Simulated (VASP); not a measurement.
## From an unnamed-code input to VASP: LuSb (strained zincblende)

Unnamed-code input

```yaml
crystal:
  lattice:
    - [-0.0972983128, 3.4020389107, 3.4020389107]
    - [3.4020389107, -0.0972983128, 3.4020389107]
    - [3.3047405978, 3.3047405978, 0.0]
  atoms:
    - { symbol: Lu, position: [-0.0061856388, -0.0061856388, 0.0061856388] }
    - { symbol: Sb, position: [0.2561856388, 0.2561856388, 0.2438143612] }
kpoints:
  mp_grid: { grid: [6, 6, 6] }
  band_path:
    path:
      - [0.0, 0.0, 0.0]
      - [-0.5, -0.5, 0.0]
      - [-0.375, -0.375, 0.25]
      - [-0.375, 0.0, 0.375]
      - [0.0, 0.0, 0.5]
      - [-0.5, -0.25, 0.25]
    npoints: 1
hamiltonian:
  xc: pbe
scf:
  occupations: { method: fermi_dirac, width: 0.02 }
  n_extra_bands: 4
output:
  forces: true
  stress: true
  eigenvalues: true
```

Q: Write VASP inputs for this cell and level of theory.

A: 

INCAR

```
LCHARG = .FALSE.
IBRION = -1
ISIF = 2
NELM = 120
LASPH = .TRUE.
SIGMA = 0.02
PREC = Accurate
ISMEAR = -1
LWAVE = .FALSE.
GGA = PE
ENCUT = 520
EDIFF = 1E-7
NBANDS = 14
NSW = 0
LREAL = .FALSE.
```

KPOINTS

```
KPOINTS created by Atomic Simulation Environment
0
Gamma
6 6 6
0 0 0
```

KPOINTS_OPT

```
special points
6
Reciprocal
0.0000000000 0.0000000000 0.0000000000 1
-0.5000000000 -0.5000000000 0.0000000000 1
-0.3750000000 -0.3750000000 0.2500000000 1
-0.3750000000 0.0000000000 0.3750000000 1
0.0000000000 0.0000000000 0.5000000000 1
-0.5000000000 -0.2500000000 0.2500000000 1
```

POSCAR

```
Lu Sb
 1.0000000000000000
    -0.0972983128250001    3.4020389106750000    3.4020389106757150
     3.4020389106750000   -0.0972983128250001    3.4020389106757150
     3.3047405978000000    3.3047405978000000   -0.0000000000485702
 Lu  Sb
   1   1
Cartesian
 -0.0000000000003093 -0.0000000000003093 -0.0420875680212111
  1.6523702989128088  1.6523702989128088  1.7431070233469257
```

VASP ran with the recommended PBE PAW datasets (14 valence electrons in the cell). Other inputs would serve too.

```
                             unnamed       VASP
gap between bands v and c    1.33 eV    1.33 eV
         least direct gap    1.33 eV    1.33 eV
                 pressure    0.6 GPa    0.6 GPa
            largest force  0.02 eV/Å  0.02 eV/Å
```

The two codes use different PAW datasets and cutoffs. VASP's cell holds 14 valence electrons and the unnamed code's 40. The unnamed code's stress includes a Pulay correction; VASP's doesn't.

The PBE single point behind this (2 atoms in its input) needed 69 s of wall time on one MPI rank of Intel Xeon Platinum 8488C. Command: `mpirun -np 1 vasp_std`. The host was shared, so the time is rough.
